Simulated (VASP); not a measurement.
These are PBE GGA, VASP's PBE PAW potentials (set 64) (plane waves; VASP) values and carry that method's errors.

The input files of a VASP run:

### KPOINTS
```
Automatic mesh
0
G
  8 8 1
0 0 0
```

**INCAR**
```
SYMPREC=1E-4
ENCUT=350   # plane-wave cut-off (eV)
SIGMA=0.05   # width (eV)
LWAVE=.TRUE.
LORBIT=11
GGA=PE   # PBE
EDIFF=1E-6
PREC=Normal
LVHAR=.TRUE.
LCHARG=.FALSE.
ALGO=Normal   # blocked Davidson
NELMIN=4
LASPH=.TRUE.   # aspherical one-centre terms
SYSTEM=Ge(100) film of 9 layers, H-ended
LREAL=.FALSE.
LMAXMIX=4
NELM=100   # most electronic steps
ISMEAR=0
```

### POSCAR
```
Ge(100) film of 9 layers, H-ended
1
    4.0729350000     0.0000000000     0.0000000000
    0.0000000000     4.0729350000     0.0000000000
    0.0000000000     0.0000000000    27.4420000000
Ge H
9 4
Direct
  1.0000000000   1.0000000000   0.2904566610
  0.5000000000   0.0000000000   0.3417843236
  0.5000000000   0.5000000000   0.3944297338
  0.0000000000   0.5000000000   0.4472180176
  0.0000000000   0.0000000000   0.5000000000
  0.5000000000   1.0000000000   0.5527819824
  0.5000000000   0.5000000000   0.6055702662
  1.0000000000   0.5000000000   0.6582156764
  0.0000000000   0.0000000000   0.7095433390
  1.0000000000   0.3001606612   0.2556480132
  1.0000000000   0.6998393388   0.2556480132
  0.3001606612   0.0000000000   0.7443519868
  0.6998393388   0.0000000000   0.7443519868
```

POTCAR, in this order: Ge H (PBE.64 set). Program: vasp_std. Read from the step before: WAVECAR.

Output of the run:

File OSZICAR:
```
       N       E                     dE             d eps       ncg     rms          rms(c)
DAV:   1    -0.526692539869E+02   -0.52669E+02   -0.13268E-05  1034   0.222E-02    0.303E-03
DAV:   2    -0.526692522603E+02    0.17266E-05   -0.55724E-06   866   0.145E-02    0.101E-03
DAV:   3    -0.526692521451E+02    0.11519E-06   -0.96021E-07   703   0.489E-03    0.604E-04
DAV:   4    -0.526692521751E+02   -0.29921E-07   -0.34517E-07   465   0.270E-03
   1 F= -.52669252E+02 E0= -.52669252E+02  d E =-.145754E-13
```

**OUTCAR**
```
------------------------ aborting loop because EDIFF is reached ----------------------------------------
  FORCE on cell =-STRESS in cart. coord.  units (eV):
  Direction    XX          YY          ZZ          XY          YZ          ZX
  --------------------------------------------------------------------------------------
  Total        2.1328266      2.1328266     -0.8502199      0.0000000     -0.0000000      0.0000000
  in kB        7.5064639      7.5064639     -2.9923414      0.0000000     -0.0000000      0.0000000
  external PRESSURE =       4.0068622 kB  Pullay stress =       0.0000000 kB
  volume of cell :      455.23
      direct lattice vectors                 reciprocal lattice vectors
     4.072935000  0.000000000  0.000000000     0.245523192  0.000000000  0.000000000
     0.000000000  4.072935000  0.000000000     0.000000000  0.245523192  0.000000000
     0.000000000  0.000000000 27.442000000     0.000000000  0.000000000  0.036440493
 POSITION                                       TOTAL-FORCE (eV/Angst)
 -----------------------------------------------------------------------------------
      0.00000      0.00000      7.97071         0.000000      0.000000      0.003597
      2.03647      0.00000      9.37925        -0.000000      0.000000      0.019976
      2.03647      2.03647     10.82394         0.000000      0.000000      0.012493
      0.00000      2.03647     12.27256         0.000000      0.000000     -0.017767
      0.00000      0.00000     13.72100         0.000000     -0.000000      0.000000
      2.03647      0.00000     15.16944         0.000000      0.000000      0.017767
      2.03647      2.03647     16.61806         0.000000      0.000000     -0.012493
      0.00000      2.03647     18.06275        -0.000000      0.000000     -0.019976
      0.00000      0.00000     19.47129        -0.000000      0.000000     -0.003597
      0.00000      1.22253      7.01549         0.000000      0.019977      0.008077
      0.00000      2.85040      7.01549        -0.000000     -0.019977      0.008077
      1.22253      0.00000     20.42651         0.019977     -0.000000     -0.008077
      2.85040      0.00000     20.42651        -0.019977     -0.000000     -0.008077
 -----------------------------------------------------------------------------------
    total drift:                                0.000000      0.000000     -0.000000
  FREE ENERGIE OF THE ION-ELECTRON SYSTEM (eV)
  ---------------------------------------------------
  free  energy   TOTEN  =       -52.6692521751 eV

  energy  without entropy=      -52.6692521751  energy(sigma->0) =      -52.66925218

 total charge

# of ion       s       p       d       tot
------------------------------------------
    1        1.103   1.366   0.081   2.549
    2        1.122   1.234   0.053   2.409
    3        1.129   1.209   0.054   2.392
    4        1.132   1.206   0.054   2.392
    5        1.133   1.205   0.054   2.392
    6        1.132   1.206   0.054   2.392
    7        1.129   1.209   0.054   2.392
    8        1.122   1.234   0.053   2.409
    9        1.103   1.366   0.081   2.549
   10        0.539   0.013   0.000   0.552
   11        0.539   0.013   0.000   0.552
   12        0.539   0.013   0.000   0.552
   13        0.539   0.013   0.000   0.552
--------------------------------------------------
tot         12.262  11.287   0.539  24.088
```
(Selected blocks of OUTCAR.)

The cell is a thin slab with vacuum, built from Ge (diamond).
